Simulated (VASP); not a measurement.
Method: LDA (Ceperley-Alder, Perdew-Zunger), VASP's LDA PAW potentials (set 64) (plane waves; VASP).

The input files of a VASP run:

### KPOINTS
```
Regular mesh
0
Gamma
9 9 7
0 0 0
```

### POSCAR
```
P
1
    1.6526116359    -5.0548752922     0.0000000000
    1.6526116359     5.0548752922    -0.0000000000
    0.0000000000    -0.0000000000     4.1229419642
P
4
Direct
  0.1068332863   0.8931667137   0.9288974609
  0.3931667137   0.6068332863   0.4288974609
  0.6068332863   0.3931667137   0.5711025391
  0.8931667137   0.1068332863   0.0711025391
```

**INCAR**
```
# general
SYSTEM  =  P
PREC    =  Accurate
ENCUT   =  520   # plane-wave cut-off (eV)
LREAL   =  .FALSE.   # projection in real space or not
LASPH   =  .TRUE.   # aspherical one-centre terms

# electronic loop
EDIFF   =  1E-6   # SCF stop (eV)
NELM    =  100
ALGO    =  Normal   # blocked Davidson

# smearing
ISMEAR  =  1   # Methfessel-Paxton
SIGMA   =  0.1   # width (eV)

# ions
IBRION  =  2   # conjugate gradients
NSW     =  60   # most ionic steps
ISIF    =  3   # ions, shape and volume
EDIFFG  =  -0.02

# output
LWAVE   =  .FALSE.
LCHARG  =  .FALSE.
```

POTCAR, in this order: P (LDA.64 set). Program: vasp_std.

The resulting files:

### OSZICAR
```
       N       E                     dE             d eps       ncg     rms          rms(c)
DAV:   1     0.610937986031E+02    0.61094E+02   -0.86117E+03  2800   0.123E+03
DAV:   2    -0.200826222672E+02   -0.81176E+02   -0.78797E+02  3618   0.180E+02
DAV:   3    -0.242900918693E+02   -0.42075E+01   -0.41620E+01  3858   0.425E+01
DAV:   4    -0.243491283220E+02   -0.59036E-01   -0.58964E-01  3536   0.574E+00
DAV:   5    -0.243503174500E+02   -0.11891E-02   -0.11887E-02  3892   0.732E-01    0.108E+01
DAV:   6    -0.241872504331E+02    0.16307E+00   -0.98306E-02  3436   0.191E+00    0.629E+00
DAV:   7    -0.241186012931E+02    0.68649E-01   -0.14843E-01  3598   0.235E+00    0.350E-01
DAV:   8    -0.241175447923E+02    0.10565E-02   -0.14074E-02  3322   0.843E-01    0.184E-01
DAV:   9    -0.241175495004E+02   -0.47082E-05   -0.69727E-04  3756   0.187E-01    0.812E-02
DAV:  10    -0.241175321657E+02    0.17335E-04   -0.12870E-04  3460   0.682E-02    0.346E-02
DAV:  11    -0.241175315881E+02    0.57763E-06   -0.11390E-05  3598   0.260E-02    0.108E-02
DAV:  12    -0.241175316199E+02   -0.31805E-07   -0.62205E-07  2126   0.583E-03
   1 F= -.24117532E+02 E0= -.24117542E+02  d E =-.241175E+02
```

File OUTCAR:
```
------------------------ aborting loop because EDIFF is reached ----------------------------------------
  FORCE on cell =-STRESS in cart. coord.  units (eV):
  Direction    XX          YY          ZZ          XY          YZ          ZX
  --------------------------------------------------------------------------------------
  Total        0.0661466      0.0681881      0.0766737      0.0000000      0.0000000      0.0000000
  in kB        1.5385067      1.5859919      1.7833570      0.0000000      0.0000000      0.0000000
  external PRESSURE =       1.6359519 kB  Pullay stress =       0.0000000 kB
  volume of cell :       68.88
      direct lattice vectors                 reciprocal lattice vectors
     1.652611636 -5.054875292  0.000000000     0.302551422 -0.098914409  0.000000000
     1.652611636  5.054875292  0.000000000     0.302551422  0.098914409  0.000000000
     0.000000000  0.000000000  4.122941964     0.000000000  0.000000000  0.242545253
 POSITION                                       TOTAL-FORCE (eV/Angst)
 -----------------------------------------------------------------------------------
      1.65261      3.97482      3.82979         0.000000      0.007377      0.001298
      1.65261      1.08006      1.76832         0.000000     -0.007377      0.001298
      1.65261     -1.08006      2.35462         0.000000      0.007377     -0.001298
      1.65261     -3.97482      0.29315         0.000000     -0.007377     -0.001298
 -----------------------------------------------------------------------------------
    total drift:                                0.000000      0.000000     -0.000000
  FREE ENERGIE OF THE ION-ELECTRON SYSTEM (eV)
  ---------------------------------------------------
  free  energy   TOTEN  =       -24.1175316199 eV

  energy  without entropy=      -24.1175621816  energy(sigma->0) =      -24.11754181

 reached required accuracy - stopping structural energy minimisation
```
(Selected blocks of OUTCAR.)

**OUTCAR**
```
 val. band max:        7.5703108875   @ k =  -0.4444   0.1111   0.0000

 cond. band min:       7.7063914134   @ k =  -0.3333   0.3333   0.0000


 Fermi energy:         7.5828831177

 k-point     1 :       0.0000    0.0000    0.0000
  band No.  band energies     occupation
      1      -8.5260      2.00000
      2      -5.0665      2.00000
      3      -1.4805      2.00000
      4       0.1373      2.00000
      5       2.3858      2.00000
      6       3.4857      2.00000
      7       3.5136      2.00000
      8       4.6873      2.00000
      9       4.9094      2.00000
     10       6.2027      2.00000
     11       8.6156     -0.00000
     12       8.7972     -0.00000
     13       9.4480     -0.00000
     14      11.1285      0.00000

 k-point     2 :       0.1111    0.0000    0.0000
  band No.  band energies     occupation
      1      -8.3672      2.00000
      2      -4.9453      2.00000
      3      -1.6270      2.00000
      4       0.3074      2.00000
      5       2.5372      2.00000
      6       2.6723      2.00000
      7       2.8979      2.00000
      8       4.7503      2.00000
      9       4.8104      2.00000
     10       6.4229      2.00000
     11       8.7864     -0.00000
     12       9.7938      0.00000
     13      10.3722      0.00000
     14      10.5338      0.00000

 k-point     3 :       0.2222    0.0000    0.0000
  band No.  band energies     occupation
      1      -7.8944      2.00000
      2      -4.5781      2.00000
      3      -2.2495      2.00000
      4       0.8025      2.00000
      5       1.0998      2.00000
      6       2.1484      2.00000
      7       2.9683      2.00000
      8       4.7994      2.00000
      9       4.9154      2.00000
     10       6.5392      2.00000
     11       8.8060     -0.00000
     12       9.4619     -0.00000
     13      10.2948      0.00000
     14      10.9288      0.00000

 k-point     4 :       0.3333    0.0000    0.0000
  band No.  band energies     occupation
...
```

The compound is P in the black structure. It was relaxed first, which changed the volume by -9 %. The start is the result of an earlier pass. At this LDA geometry and mesh the run is metallic, with the eleventh band partly filled: the "val. band max" and "cond. band min" are only the levels on either side of the Fermi energy, not the edges of a gap. Real black phosphorus is a semiconductor with a small gap.
